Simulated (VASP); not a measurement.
Method: PBE GGA, VASP's PBE PAW potentials (set 64) (plane waves; VASP 6.6.1).

VASP input:

### INCAR
```
# general
SYSTEM  = SrTe
PREC    = Accurate
ENCUT   = 300
LREAL   = .False.
LASPH   = .True.

# electronic loop
EDIFF   = 1E-6
NELM    = 100
ALGO    = Normal
LMAXMIX = 4

# smearing
ISMEAR  = 0
SIGMA   = 0.01

# functional
GGA     = PE

# ions
ISIF    = 2

# output
LWAVE   = .False.
LCHARG  = .False.
```

**KPOINTS**
```
Automatic mesh
0
Gamma
7 7 7
0 0 0
```

**POSCAR**
```
SrTe
3.3853660
  0.0000000000   1.0000000000   1.0000000000
  1.0000000000   0.0000000000   1.0000000000
  1.0000000000   1.0000000000   0.0000000000
Sr Te
1 1
Cart
  0.0000000000   0.0000000000   0.0000000000
  1.0000000000   1.0000000000   1.0000000000
```

POTCAR, in this order: Sr_sv Te (PBE.64 set). Program: vasp_std.

What VASP printed:

OSZICAR:
```
       N       E                     dE             d eps       ncg     rms          rms(c)
DAV:   1     0.558791464766E+02    0.55879E+02   -0.52826E+03   480   0.758E+02
DAV:   2    -0.490066650470E+01   -0.60780E+02   -0.57543E+02   592   0.168E+02
DAV:   3    -0.824520384752E+01   -0.33445E+01   -0.33296E+01   660   0.371E+01
DAV:   4    -0.836673694398E+01   -0.12153E+00   -0.12132E+00   700   0.728E+00
DAV:   5    -0.836966768485E+01   -0.29307E-02   -0.29305E-02   668   0.104E+00    0.139E+01
DAV:   6    -0.825959424078E+01    0.11007E+00   -0.22112E-01   588   0.258E+00    0.843E+00
DAV:   7    -0.826560000813E+01   -0.60058E-02   -0.24365E-01   680   0.300E+00    0.994E-01
DAV:   8    -0.826478724895E+01    0.81276E-03   -0.28574E-02   596   0.795E-01    0.262E-01
DAV:   9    -0.826509360978E+01   -0.30636E-03   -0.97294E-04   612   0.235E-01    0.803E-02
DAV:  10    -0.826532810738E+01   -0.23450E-03   -0.17357E-04   576   0.918E-02    0.228E-02
DAV:  11    -0.826536681745E+01   -0.38710E-04   -0.38783E-05   600   0.413E-02    0.258E-02
DAV:  12    -0.826536669508E+01    0.12238E-06   -0.22093E-06   652   0.840E-03
   1 F= -.82653667E+01 E0= -.82653667E+01  d E =-.226578E-14
```

OUTCAR:
```
------------------------ aborting loop because EDIFF is reached ----------------------------------------
  FORCE on cell =-STRESS in cart. coord.  units (eV):
  Direction    XX          YY          ZZ          XY          YZ          ZX
  --------------------------------------------------------------------------------------
  Total       -0.3312082     -0.3312082     -0.3312082      0.0000000      0.0000000      0.0000000
  in kB       -6.8385627     -6.8385627     -6.8385627      0.0000000      0.0000000      0.0000000
  external PRESSURE =      -6.8385627 kB  Pullay stress =       0.0000000 kB
  volume of cell :       77.60
      direct lattice vectors                 reciprocal lattice vectors
     0.000000000  3.385366000  3.385366000    -0.147694518  0.147694518  0.147694518
     3.385366000  0.000000000  3.385366000     0.147694518 -0.147694518  0.147694518
     3.385366000  3.385366000  0.000000000     0.147694518  0.147694518 -0.147694518
 POSITION                                       TOTAL-FORCE (eV/Angst)
 -----------------------------------------------------------------------------------
      0.00000      0.00000      0.00000        -0.000000     -0.000000     -0.000000
      3.38537      3.38537      3.38537         0.000000      0.000000      0.000000
 -----------------------------------------------------------------------------------
    total drift:                                0.000000      0.000000      0.000000
  FREE ENERGIE OF THE ION-ELECTRON SYSTEM (eV)
  ---------------------------------------------------
  free  energy   TOTEN  =        -8.2653666951 eV

  energy  without entropy=       -8.2653666951  energy(sigma->0) =       -8.26536670
```
(Selected blocks of OUTCAR.)

File OUTCAR:
```
 val. band max:        2.5087385774   @ k =   0.0000   0.0000   0.0000

 cond. band min:       4.3747269056   @ k =   0.4286   0.4286   0.0000


 Fermi energy:         2.5575280757

 k-point     1 :       0.0000    0.0000    0.0000
  band No.  band energies     occupation
      1     -32.3015      2.00000
      2     -14.2779      2.00000
      3     -14.2779      2.00000
      4     -14.2779      2.00000
      5      -7.3231      2.00000
      6       2.5087      2.00000
      7       2.5087      2.00000
      8       2.5087      2.00000
      9       5.1475      0.00000
     10       5.8196      0.00000
     11       5.8196      0.00000
     12       5.8196      0.00000

 k-point     2 :       0.1429    0.0000    0.0000
  band No.  band energies     occupation
      1     -32.3009      2.00000
      2     -14.2970      2.00000
      3     -14.2788      2.00000
      4     -14.2788      2.00000
      5      -7.2273      2.00000
      6       1.7241      2.00000
      7       2.2540      2.00000
      8       2.2540      2.00000
      9       5.5940      0.00000
     10       6.0718      0.00000
     11       6.0718      0.00000
     12       6.3209      0.00000

 k-point     3 :       0.2857    0.0000    0.0000
  band No.  band energies     occupation
      1     -32.2995      2.00000
      2     -14.3392      2.00000
      3     -14.2809      2.00000
      4     -14.2809      2.00000
      5      -6.9998      2.00000
      6       0.6078      2.00000
      7       1.8124      2.00000
      8       1.8124      2.00000
      9       5.7808      0.00000
     10       6.7051      0.00000
     11       6.7051      0.00000
     12       7.7500      0.00000

 k-point     4 :       0.4286    0.0000    0.0000
  band No.  band energies     occupation
      1     -32.2984      2.00000
      2     -14.3723      2.00000
      3     -14.2825      2.00000
      4     -14.2825      2.00000
      5      -6.8020      2.00000
      6      -0.0742      2.00000
...
```

At this cut-off the stress carries a Pulay error, which pulls relaxed volumes low.  Unless said otherwise, spin-orbit coupling is left out, though it shifts the bands of the heavy elements here.

The structure comes from a computed database's SrTe entry; how it stands against other phases isn't given here. The cell was not relaxed at this level. The run is one of a series of settings (KPOINTS 7×7×7 Γ-centred mesh against the base run), some of them coarse on purpose.
